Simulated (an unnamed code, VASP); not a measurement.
# TiO2 in two plane-wave programs, part 2 of 2

Aim: how closely do two programs agree when they are given the same cell, functional and k mesh? The cell is taken from a series of runs on this material, whose earlier steps may have relaxed, scaled, displaced or heated it; both programs get it as it stands.

VASP 6.6.1 and the unnamed code.

So far: Set-up; VASP: zone-centre phonons, PBE, pair 1.

**3. The unnamed code: zone-centre phonons, PBE, pair 1**

Level of this step: the unnamed code beside VASP: Kohn-Sham DFT, plane waves, PBE (unnamed code).

The unnamed code runs on its PAW soft_1 files.

The same cell, functional and mesh now go to the unnamed code, which takes its cutoff from its data sets.

Input file input.yaml:

```yaml
crystal:
  lattice:
    - [2.8995945746, 0.0, 0.0]
    - [-1.4497972873, 2.5887861468, 0.0]
    - [0.0, 0.0, 28.308]
  atoms:
    - { symbol: Ti, position: [0.0, 0.0, 0.3532570298] }
    - { symbol: O, position: [0.3325953367, 0.6651906733, 0.3880166379] }
    - { symbol: O, position: [0.6674046633, 0.3348093267, 0.3184974217] }
  periodic: [true, true, false]
kpoints:
  mp_grid: { grid: [9, 9, 1] }
hamiltonian:
  xc: pbe
  pseudopotentials: { kind: paw, paw: { folder: soft_1 } }
scf:
  occupations: { method: fixed }
output:
  eigenvalues: true
phonons:
  method: dfpt
```

Command:

```console
> dft run input.yaml --threads 4 --pin off --max-ram 16384MiB --backend cpu --events-out ev --progress --plain --runs-dir out
```

Numbers of over 12 decimals in the logs are rounded to 6 here.

The program printed:

```text
Warning: crystal.symmetry: narrowed to the stabiliser of the run's FFT grids — unitary ops 4 → 2. A phonons.method: dfpt run fills in the rows of the dynamical matrix that it does not solve by its symmetry operations, which is exact only for operations that map its FFT grids onto themselves: filled in by any other, the frequencies could depend on the order in which like atoms are typed, or, by more than the grids' own error, on where the crystal sits among the grids' points. Excluded: 2 operations. The run can therefore solve more perturbations, solve them on more k-points, or both, and cost more. [rest of the remark cut]
Engine: dft, aarch64-unknown-linux-gnu
Pseudopotentials: kind: paw
Pseudopotential: Ti, paw, valence charge 12, recommended cutoff 420 eV (normal), soft_1/Ti.paw
Pseudopotential: O, paw, valence charge 6, recommended cutoff 420 eV (normal), soft_1/O.paw
Functional definition: PBE
  parameter kappa = 0.804
  parameter beta = 0.066725
  exchange = pbe_x(kappa = kappa, mu = beta*pi^2/3)
  correlation = pbe_c(beta = beta)
Crystal: 3 atoms, lattice volume = 212.492 Å³
Basis set: ecut = 420 eV, 4099 PW (Γ), exchange–correlation on 40×40×384 points (8 copies of the dense FFT grid, shifted against one another)
Bands: 16, of which v1, the nominal top of the filled ones, is band 12 counted from 1 (11 counted from 0)
Symmetry: 4 space group operations
k-points: 25 of 81 (irreducible under 2 space group operations, time reversal used)
Non-local potential: Ti, projectors of the file, l = 0: 3, l = 1: 2, l = 2: 3, l = 3: 1
Non-local potential: O, projectors of the file, l = 0: 2, l = 1: 2, l = 2: 1
PAW form: soft (Blöchl's): semilocal exchange-correlation on the pseudo side does not see the compensation charge
PAW one-centre angular grid: Ti, 590 points (default); XC on 64 Gauss nodes
PAW one-centre angular grid: O, 110 points (default); XC on 64 Gauss nodes
Initial density: superposition of atomic densities (neutral atoms: chi_scale 0, normalization atom)
Initial wavefunctions: pseudopotential atomic-orbital guess
Functional: x = pbe(κ = 0.804, μ = 0.219515), c = pbe(β = 0.066725)
SCF iter   1: F=—  HF=-3642.664230 eV  |F-HF|=—  |Δ(HF+E_count)|=         —  Δρ=9.04e-2  dr2=1.80e1  ethr=3.10e-3  ⟨swp⟩=6.6  Hψ=2387  notcnv=0  defer=44
preconditioner: auto → none  [insulator: Δε(μ)=6.351 eV  Ē_g=13.330 eV  n_scr=16 (ndim 8)  ℏωp=10.2 eV  f_vac=0.799  ε∞_Penn≈1.6]
SCF iter   2: F=—  HF=-3645.731917 eV  |F-HF|=—  |Δ(HF+E_count)|=    3.07e0  Δρ=2.00e-1  dr2=9.71e1  ethr=3.10e-3  ⟨swp⟩=5.8  Hψ=1698  notcnv=0  defer=45  recentre
SCF iter   3: F=—  HF=-3639.569727 eV  |F-HF|=—  |Δ(HF+E_count)|=    6.16e0  Δρ=4.83e-2  dr2=5.87e0  ethr=3.10e-3  ⟨swp⟩=5.0  Hψ=1520  notcnv=0  defer=45
SCF iter   4: F=—  HF=-3638.426256 eV  |F-HF|=—  |Δ(HF+E_count)|=    1.14e0  Δρ=1.69e-2  dr2=6.87e-1  ethr=3.10e-3  ⟨swp⟩=3.4  Hψ=1179  notcnv=0  defer=39
SCF iter   5: F=—  HF=-3638.381701 eV  |F-HF|=—  |Δ(HF+E_count)|=   4.46e-2  Δρ=1.37e-2  dr2=4.94e-1  ethr=2.86e-3  ⟨swp⟩=3.2  Hψ=939  notcnv=0  defer=34
SCF iter   6: F=—  HF=-3638.331982 eV  |F-HF|=—  |Δ(HF+E_count)|=   4.97e-2  Δρ=9.47e-3  dr2=2.46e-1  ethr=2.06e-3  ⟨swp⟩=2.8  Hψ=771  notcnv=0  defer=40
SCF iter   7: F=—  HF=-3638.297764 eV  |F-HF|=—  |Δ(HF+E_count)|=   3.42e-2  Δρ=5.32e-3  dr2=7.63e-2  ethr=1.02e-3  ⟨swp⟩=2.5  Hψ=601  notcnv=0  defer=43
SCF iter   8: F=—  HF=-3638.288028 eV  |F-HF|=—  |Δ(HF+E_count)|=   9.74e-3  Δρ=4.99e-4  dr2=2.18e-4  ethr=3.18e-4  ⟨swp⟩=2.9  Hψ=801  notcnv=0  defer=40
SCF iter   9: F=—  HF=-3638.288371 eV  |F-HF|=—  |Δ(HF+E_count)|=   3.43e-4  Δρ=9.58e-4  dr2=2.64e-3  ethr=9.07e-7  ⟨swp⟩=3.9  Hψ=1112  notcnv=0  defer=49
SCF iter  10: F=—  HF=-3638.287926 eV  |F-HF|=—  |Δ(HF+E_count)|=   4.45e-4  Δρ=3.08e-4  dr2=1.87e-4  ethr=9.07e-7  ⟨swp⟩=3.4  Hψ=904  notcnv=0  defer=50
SCF iter  11: F=—  HF=-3638.287881 eV  |F-HF|=—  |Δ(HF+E_count)|=   4.51e-5  Δρ=6.05e-5  dr2=7.21e-6  ethr=7.78e-7  ⟨swp⟩=3.4  Hψ=791  notcnv=0  defer=50
SCF iter  12: F=—  HF=-3638.287882 eV  |F-HF|=—  |Δ(HF+E_count)|=   1.33e-6  Δρ=4.09e-6  dr2=2.61e-8  ethr=3.00e-8  ⟨swp⟩=3.1  Hψ=803  notcnv=0  defer=48
SCF iter  13: F=—  HF=-3638.287952 eV  |F-HF|=—  |Δ(HF+E_count)|=   7.02e-5  Δρ=1.16e-6  dr2=1.24e-9  ethr=1.09e-10  ⟨swp⟩=3.9  Hψ=982  notcnv=0  defer=44
SCF iter  14: F=-3638.287952 eV  HF=-3638.287952 eV  |F-HF|=5.50e-11  |Δ(HF+E_count)|=   5.30e-9  Δρ=2.03e-7  dr2=4.29e-11  ethr=1.00e-12  ⟨swp⟩=16.1  Hψ=4470  notcnv=0
SCF 1 converged in 14 iterations: F = -3638.287952 eV  dr2 = 4.29e-11
  greatest PAW one-centre occupation: 0.999 electrons in one spin orbital (limit 2), on the Ti atom at site 0 (counted from 0), in its partial waves of l = 0
DFPT response loops at Γ: preconditioner auto → none (the input reference at scf.mixing.eps_inf says where Resta's filter doesn't serve); β = 0.50; Broyden in place of MSR1
SCF converged after 14 iterations
Free energy (F): -3638.287952 eV
Harris-Foulkes:  -3638.287952 eV  (|F-HF|=5.50e-11)
Internal energy: -3638.287952 eV  (E = F + TS)
E sigma→0 (E₀):  -3638.287952 eV
Fermi energy:    -8.435944 eV
--- Per-component energies (eV) ---
  E_band       = -599.865669
  E_kinetic    = 616.480182
  E_local      = -44019.526501  (includes V_loc(G=0)·N_el)
  E_nonlocal   = 161.774333
  E_hartree    = 21613.643764
  E_xc         = -260.423826
  E_vxc        = -329.573879  (∫ρ·V_xc dr)
  E_paw        = -1364.929812  (= ΣΔE_a)
  E_vpaw       = -256.309097  (= ΣTr[D̂ρ^β])
  E_aug_tail   = 0.001509  (compensation charges beyond the density's cutoff)
  E_ewald      = 19614.692399
  E_smearing   = -0.000000  (= −TS)
  E_closure    = -0.000000  (closes the sum)
  Σ components = -3638.287952   (vs F -3638.287952, Δ=0.00e0)
--- Band table (eV; the first three rows and the last of 25) ---
  k-point 0: bands = [... 8 lower, -11.8735, -9.0673, -8.5901, -8.4501, -5.6509, -5.4993, -3.8698, -1.4428]
  k-point 1: bands = [... 8 lower, -11.7529, -9.2332, -8.7876, -8.6936, -5.4887, -5.2333, -3.9089, -1.8326]
  k-point 2: bands = [... 8 lower, -11.4624, -10.3170, -9.1270, -8.4876, -5.3058, -4.7683, -4.0378, -2.3356]
  k-point 24: bands = [... 8 lower, -10.9096, -10.3283, -10.1182, -8.7689, -4.9556, -4.5380, -4.2033, -2.0665]
--- Phonons (Γ-DFPT): 9 representative perturbations + reference, on 25 of 81 k-points (Σ response iterations 45) ---
  ASR residual: 1.811e-4 → 0.000e0 eV/Å²; symmetrization residual: 4.298e-6 eV/Å²
  The last average, over the group as it would stand without the narrowing to the FFT grids, took up to 1.866e-6 eV/Å² of the zone centre's force constants
  ASR residual per site (eV/Å²): 1.81e-4 6.80e-5 7.10e-5
  Γ frequencies (cm⁻¹): 0.00 0.00 0.00 143.00 191.08 479.18 498.16 591.66 639.71
  non-analytic LO–TO correction: not included (Born effective charges unavailable; polar crystals: no LO–TO splitting at Γ)
```

Wall time 25 s (4 threads of Arm Neoverse V1, shared host); peak memory 0.7 GiB.

**4. Side by side**

Known differences besides the potentials themselves: fixed occupations in the unnamed code, narrow Gaussian smearing in VASP; the unnamed code cuts the interaction across the vacuum, VASP repeats the sheet without a dipole correction; the cutoff is 420 eV in the unnamed code and 600 eV in VASP. Total energies have different zeros and are not compared.

Compared:

```
             quantity  unnamed  VASP  difference
optical mode 1 (cm⁻¹)   143.0  160.5    -10.92 %
optical mode 2 (cm⁻¹)   191.1  204.3     -6.49 %
optical mode 3 (cm⁻¹)   479.2  482.7     -0.73 %
optical mode 4 (cm⁻¹)   498.2  501.0     -0.56 %
optical mode 5 (cm⁻¹)   591.7  591.9     -0.05 %
optical mode 6 (cm⁻¹)   639.7  637.4     +0.37 %
```

Modes are paired by rising frequency, not by their patterns, so a pair may set unlike modes beside each other; they are those without the splitting of longitudinal modes. Where the cell holds vacuum, a pressure given here is an average over it and none of the material.

**5. The unnamed code: zone-centre phonons, PBE, pair 2**

Second derivatives magnify differences that forces hide, and they need a tight electronic threshold.

The cell is taken from a series of runs on this material, whose earlier steps may have relaxed, scaled, displaced or heated it; both programs get it as it stands.

input.yaml, the sections that differ from step 3:

```yaml
crystal:
  lattice:
    - [2.9892727574, 0.0, 0.0]
    - [-1.4946363787, 2.5111225623, 0.0]
    - [0.0, 0.0, 28.308]
  atoms:
    - { symbol: Ti, position: [0.0, 0.0, 0.3532570298] }
    - { symbol: O, position: [0.3343331014, 0.6686662028, 0.3880169479] }
    - { symbol: O, position: [0.6656668986, 0.3313337972, 0.3184971117] }
  periodic: [true, true, false]
# kpoints, hamiltonian, scf, output, phonons: as in step 3
```

The program printed:

```text
[...]
Crystal: 3 atoms, lattice volume = 212.492 Å³
Basis set: ecut = 420 eV, 4099 PW (Γ), exchange–correlation on 40×40×384 points (8 copies of the dense FFT grid, shifted against one another)
Bands: 16, of which v1, the nominal top of the filled ones, is band 12 counted from 1 (11 counted from 0)
Symmetry: 4 space group operations
[...]
k-point 2: bands = [... 8 lower, -11.4664, -10.2622, -9.3793, -8.4189, -5.2279, -4.7884, -4.0547, -2.1565]
  k-point 24: bands = [... 8 lower, -10.8717, -10.2701, -10.1165, -8.7186, -4.9073, -4.5189, -4.4371, -2.0686]
[...]
ASR residual: 5.722e-5 → 0.000e0 eV/Å²; symmetrization residual: 5.745e-6 eV/Å²
[...]
ASR residual per site (eV/Å²): 5.72e-5 3.70e-5 3.78e-5
  Γ frequencies (cm⁻¹): 0.00 0.00 0.00 143.48 190.43 478.42 498.68 591.75 639.73
[...]
[key lines of the parts left out:]
SCF converged after 16 iterations
Free energy (F): -3638.288382 eV
Fermi energy:    -8.418935 eV
```

Wall time 25 s (4 threads of Arm Neoverse V1, shared host); peak memory 0.7 GiB.

**6. VASP: zone-centre phonons, PBE, pair 2**

The same cell, functional and mesh now go to VASP, with its own data sets.

Input file INCAR:

```
SYSTEM = TiO2
PREC = Accurate
ENCUT = 600
EDIFF = 1E-08
NELM = 120
ISMEAR = 0
SIGMA = 0.01
LREAL = .FALSE.
ALGO = Normal
GGA = PE
NBANDS = 18
LASPH = .TRUE.
LORBIT = 11
LWAVE = .FALSE.
LCHARG = .FALSE.
ISIF = 2
IBRION = 8
GGA_COMPAT = .FALSE.
EFERMI = MIDGAP
NELMDL = -8
KPAR = 2
```

Input file POSCAR:

```
TiO2
1.0
    2.9892727574      0.0000000000      0.0000000000
   -1.4946363787      2.5111225623      0.0000000000
    0.0000000000      0.0000000000     28.3080000000
Ti O
1 2
Direct
    0.0000000000      0.0000000000      0.3532570298
    0.3343331014      0.6686662028      0.3880169479
    0.6656668986      0.3313337972      0.3184971117
```

Input file KPOINTS:

```
Automatic mesh
0
Gamma
9 9 1
0 0 0
```

Potentials, in the order of the species: Ti_sv and O (PBE family, release 64).

Command:

```console
> mpirun -np 2 vasp_std
```

The program printed:

```text
[... set-up lines as in an earlier step ...]
 entering main loop
       N       E                     dE             d eps       ncg     rms          rms(c)
DAV:   1     0.238019641948E+03    0.23802E+03   -0.12379E+04  1116   0.118E+03
DAV:   2     0.287928638234E+01   -0.23514E+03   -0.22746E+03  1256   0.302E+02
DAV:   3    -0.331804542842E+02   -0.36060E+02   -0.35944E+02  1366   0.122E+02
DAV:   4    -0.345384595858E+02   -0.13580E+01   -0.13562E+01  1276   0.230E+01
[...]
DAV:  29    -0.264587276126E+02   -0.47439E-07   -0.30601E-10   768   0.218E-04    0.593E-05
DAV:  30    -0.264587276313E+02   -0.18666E-07   -0.17283E-10   664   0.127E-04    0.210E-05
DAV:  31    -0.264587276355E+02   -0.42778E-08    0.15052E-10   652   0.628E-05
   1 F= -.26458728E+02 E0= -.26458728E+02  d E =0.000000E+00
 Linear response reoptimize wavefunctions to high precision
DAV:   1    -0.264587276404E+02   -0.49058E-08    0.20307E-10   730   0.320E-05
DAV:   2    -0.264587276405E+02   -0.23647E-10    0.23229E-10   608   0.983E-06
 Linear response DOF=           6
 Linear response progress:
[...]
RMM:  16    -0.360252601184E+00    0.51278E-07   -0.39797E-07  2296   0.239E-04    0.798E-06
RMM:  17    -0.360252582049E+00    0.19135E-07   -0.56373E-08  2333   0.142E-04    0.344E-06
RMM:  18    -0.360252582103E+00   -0.54499E-10   -0.57808E-08  2115   0.998E-05    0.965E-06
 first order change of Fermi-energy  -0.40574E+00
 force on displaced ion       2 direction 2 :   0.000  -8.180  -0.697
 Linear response progress:
  Degree of freedom:   6/  6
       N       E                     dE             d eps       ncg     rms          rms(c)
RMM:   1    -0.420041218871E+00   -0.42004E+00    0.13963E-01  2018   0.392E+00
RMM:   2    -0.403002143326E+00    0.17039E-01   -0.15526E-02  1759   0.937E-01    0.286E-01
RMM:   3    -0.404093060400E+00   -0.10909E-02   -0.26470E-03  1854   0.306E-01    0.156E-01
RMM:   4    -0.405256725713E+00   -0.11637E-02   -0.14887E-03  1759   0.243E-01    0.703E-02
[...]
RMM:  23    -0.405016584638E+00    0.13908E-07    0.10401E-07  2077   0.361E-05    0.651E-07
RMM:  24    -0.405016583829E+00    0.80883E-09    0.13197E-07  2179   0.273E-05    0.538E-07
RMM:  25    -0.405016582464E+00    0.13645E-08   -0.67026E-08  2154   0.212E-05    0.456E-07
 first order change of Fermi-energy  -0.17740E+01
 force on displaced ion       2 direction 3 :  -0.000  -0.669 -17.420
 Linear response finished
```

OUTCAR, selected parts (step 6):

```text
  Total        0.7384039      2.6302700      0.0267907      0.0000000      0.0124031      0.0000000
  in kB        5.5675219     19.8320803      0.2020005      0.0000000      0.0935187      0.0000000
  external PRESSURE =       8.5338676 kB  Pullay stress =       0.0000000 kB

 POSITION                                       TOTAL-FORCE (eV/Angst)
 -----------------------------------------------------------------------------------
      0.00000      0.00000     10.00000         0.000000      0.000000      0.000000
      0.00000      1.67910     10.98398         0.000000      0.006620      0.056555
      1.49464      0.83202      9.01602         0.000000     -0.006620     -0.056555
 -----------------------------------------------------------------------------------
    total drift:                               -0.000000      0.000001     -0.000010

[... 1 part as in an earlier step ...]

[... 1 further part left out ...]
```

**7. Differences**

Compared:

```
             quantity  unnamed  VASP  difference
optical mode 1 (cm⁻¹)   143.5  160.8    -10.76 %
optical mode 2 (cm⁻¹)   190.4  204.1     -6.68 %
optical mode 3 (cm⁻¹)   478.4  482.1     -0.76 %
optical mode 4 (cm⁻¹)   498.7  501.5     -0.56 %
optical mode 5 (cm⁻¹)   591.8  591.9     -0.03 %
optical mode 6 (cm⁻¹)   639.7  637.4     +0.37 %
```

Modes are paired by rising frequency, not by their patterns, so a pair may set unlike modes beside each other; they are those without the splitting of longitudinal modes. Where the cell holds vacuum, a pressure given here is an average over it and none of the material.

**8. Outcome**

```json
{
 "r.m.s. difference of the optical zone-centre modes, each program's sorted by frequency (zone-centre phonons, PBE, pair 1)": "9.2 cm⁻¹",
 "difference in optical mode 1 (zone-centre phonons, PBE, pair 1)": "-10.9 %",
 "r.m.s. difference of the optical zone-centre modes, each program's sorted by frequency (zone-centre phonons, PBE, pair 2)": "9.2 cm⁻¹",
 "difference in optical mode 1 (zone-centre phonons, PBE, pair 2)": "-10.8 %"
}
```

What this shows: The r.m.s. difference of the optical zone-centre modes, each program's sorted by frequency is 9.2 cm⁻¹ (zone-centre phonons, PBE, pair 1). Among the rows given in per cent, the largest difference of the zone-centre phonons, PBE, pair 1 pair is in optical mode 1, -10.9 %. What causes the difference of the zone-centre phonons, PBE, pair 1 pair stays open here. Among the rows given in per cent, the largest difference of the zone-centre phonons, PBE, pair 2 pair is in optical mode 1, -10.8 %. What causes the difference of the zone-centre phonons, PBE, pair 2 pair stays open here. Such differences can come from data sets, numerical settings and the points named under the comparisons, not from the functional's error against experiment.

[Lines on the potential files, build, host, timing and source positions are cut from VASP's logs without a mark.]

[Logs are printed without paths, hosts, clocks, repeated set-up lines and the standing remarks that a program may print on its own settings, such as how far it seeks lower states.]

[Hosts, paths, dates, database ids (printed as entryN), source tags and the programs' standing remarks are cut or masked in the printed files.]

[VASP runs that did not converge can be left out without a line of their own.]
